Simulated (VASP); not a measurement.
Method: PBE GGA, VASP's PBE PAW potentials (set 64) (plane waves; VASP).

A VASP calculation is set up with these files.

### INCAR
```
# general
SYSTEM  = ZnSnN2
PREC    = Accurate
ENCUT   = 400
LREAL   = Auto
LASPH   = .TRUE.

# electronic loop
EDIFF   = 1E-6
NELM    = 100
ALGO    = Normal
LMAXMIX = 4

# smearing
ISMEAR  = 1
SIGMA   = 0.2

# functional
GGA     = PE

# ions
ISIF    = 2

# output
LWAVE   = .FALSE.
LCHARG  = .FALSE.
```

**POSCAR**
```
ZnSnN2
1
    5.7125970000     0.0000000000     0.0000000000
    0.0000000000     6.5744040000     0.0000000000
    0.0000000000     0.0000000000     5.3479500000
Zn Sn N
4 4 8
Direct
  0.5830600000   0.8749500000   0.9988100000
  0.4169400000   0.1250500000   0.4988100000
  0.9169400000   0.3749500000   0.4988100000
  0.0830600000   0.6250500000   0.9988100000
  0.5884000000   0.3750600000   0.9992700000
  0.4116000000   0.6249400000   0.4992700000
  0.9116000000   0.8750600000   0.4992700000
  0.0884000000   0.1249400000   0.9992700000
  0.5824000000   0.3743700000   0.3783500000
  0.4176000000   0.6256300000   0.8783500000
  0.9176000000   0.8743700000   0.8783500000
  0.0824000000   0.1256300000   0.3783500000
  0.5797200000   0.8757900000   0.3735600000
  0.4202800000   0.1242100000   0.8735600000
  0.9202800000   0.3757900000   0.8735600000
  0.0797200000   0.6242100000   0.3735600000
```

KPOINTS:
```
Automatic mesh
0
Gamma
3 3 3
0 0 0
```

POTCAR, in this order: Zn Sn_d N (PBE.64 set). Program: vasp_std.

What VASP printed:

File OSZICAR:
```
       N       E                     dE             d eps       ncg     rms          rms(c)
DAV:   1     0.179267735070E+04    0.17927E+04   -0.53885E+04  1448   0.227E+03
DAV:   2     0.304409124469E+03   -0.14883E+04   -0.14256E+04  1376   0.669E+02
DAV:   3    -0.642825363079E+02   -0.36869E+03   -0.35453E+03  1490   0.257E+02
DAV:   4    -0.100301527539E+03   -0.36019E+02   -0.35397E+02  1592   0.879E+01
DAV:   5    -0.101762429121E+03   -0.14609E+01   -0.14520E+01  1616   0.180E+01    0.288E+01
DAV:   6    -0.831809689638E+02    0.18581E+02   -0.54194E+01  2488   0.848E+01    0.142E+01
DAV:   7    -0.848986770443E+02   -0.17177E+01   -0.21912E+01  1520   0.184E+01    0.959E+00
DAV:   8    -0.847830935574E+02    0.11558E+00   -0.38819E+00  1952   0.982E+00    0.373E+00
DAV:   9    -0.845763157966E+02    0.20678E+00   -0.65784E-01  2136   0.580E+00    0.114E+00
DAV:  10    -0.845722353646E+02    0.40804E-02   -0.17149E-01  1856   0.153E+00    0.444E-01
DAV:  11    -0.845736143894E+02   -0.13790E-02   -0.62401E-03  1600   0.398E-01    0.161E-01
DAV:  12    -0.845734981253E+02    0.11626E-03   -0.23560E-03  2064   0.288E-01    0.595E-02
DAV:  13    -0.845735434574E+02   -0.45332E-04   -0.31502E-04  2024   0.129E-01    0.638E-02
DAV:  14    -0.845735470178E+02   -0.35604E-05   -0.48315E-05  1728   0.524E-02    0.339E-02
DAV:  15    -0.845735388183E+02    0.81995E-05   -0.35410E-05  1736   0.483E-02    0.180E-02
DAV:  16    -0.845735354192E+02    0.33991E-05   -0.12205E-05  1744   0.198E-02    0.763E-03
DAV:  17    -0.845735352226E+02    0.19653E-06   -0.18100E-06   888   0.666E-03
   1 F= -.84573535E+02 E0= -.84575255E+02  d E =0.515968E-02
```

File OUTCAR:
```
------------------------ aborting loop because EDIFF is reached ----------------------------------------
  FORCE on cell =-STRESS in cart. coord.  units (eV):
  Direction    XX          YY          ZZ          XY          YZ          ZX
  --------------------------------------------------------------------------------------
  Total       19.2382123     18.9780263     19.1345562      0.0000000      0.0000000      0.0000000
  in kB      153.4609850    151.3855117    152.6341325      0.0000000      0.0000000      0.0000000
  external PRESSURE =     152.4935431 kB  Pullay stress =       0.0000000 kB
  volume of cell :      200.85
      direct lattice vectors                 reciprocal lattice vectors
     5.712597000  0.000000000  0.000000000     0.175051732  0.000000000  0.000000000
     0.000000000  6.574404000  0.000000000     0.000000000  0.152105043  0.000000000
     0.000000000  0.000000000  5.347950000     0.000000000  0.000000000  0.186987537
 POSITION                                       TOTAL-FORCE (eV/Angst)
 -----------------------------------------------------------------------------------
      3.33079      5.75227      5.34159         0.014270      0.003086      0.008975
      2.38181      0.82213      2.66761        -0.014270     -0.003086      0.008975
      5.23811      2.46507      2.66761        -0.014270      0.003086      0.008975
      0.47449      4.10933      5.34159         0.014270     -0.003086      0.008975
      3.36129      2.46580      5.34405         0.038052     -0.010802      0.016764
      2.35130      4.10861      2.67007        -0.038052      0.010802      0.016764
      5.20760      5.75300      2.67007        -0.038052     -0.010802      0.016764
      0.50499      0.82141      5.34405         0.038052      0.010802      0.016764
      3.32702      2.46126      2.02340         0.194196     -0.302998      0.241633
      2.38558      4.11314      4.69737        -0.194196      0.302998      0.241633
      5.24188      5.74846      4.69737        -0.194196     -0.302998      0.241633
      0.47072      0.82594      2.02340         0.194196      0.302998      0.241633
      3.31171      5.75780      1.99778        -0.199677      0.289498     -0.267373
      2.40089      0.81661      4.67176         0.199677     -0.289498     -0.267373
      5.25719      2.47060      4.67176         0.199677      0.289498     -0.267373
      0.45541      4.10381      1.99778        -0.199677     -0.289498     -0.267373
 -----------------------------------------------------------------------------------
    total drift:                               -0.000000      0.000000     -0.021804
  FREE ENERGIE OF THE ION-ELECTRON SYSTEM (eV)
  ---------------------------------------------------
  free  energy   TOTEN  =       -84.5735352226 eV

  energy  without entropy=      -84.5786949013  energy(sigma->0) =      -84.57525512
```
(Selected blocks of OUTCAR.)

At this cut-off the stress carries a Pulay error, which pulls relaxed volumes low.

The structure comes from a computed database's ZnSnN2 entry; how it stands against other phases isn't given here. The cell was scaled down from the database's and not relaxed, so the large positive pressure comes from this compression. Methfessel–Paxton smearing (ISMEAR = 1) is meant for metals; for a semiconductor such as this, Gaussian smearing or the tetrahedron method is the safer choice.
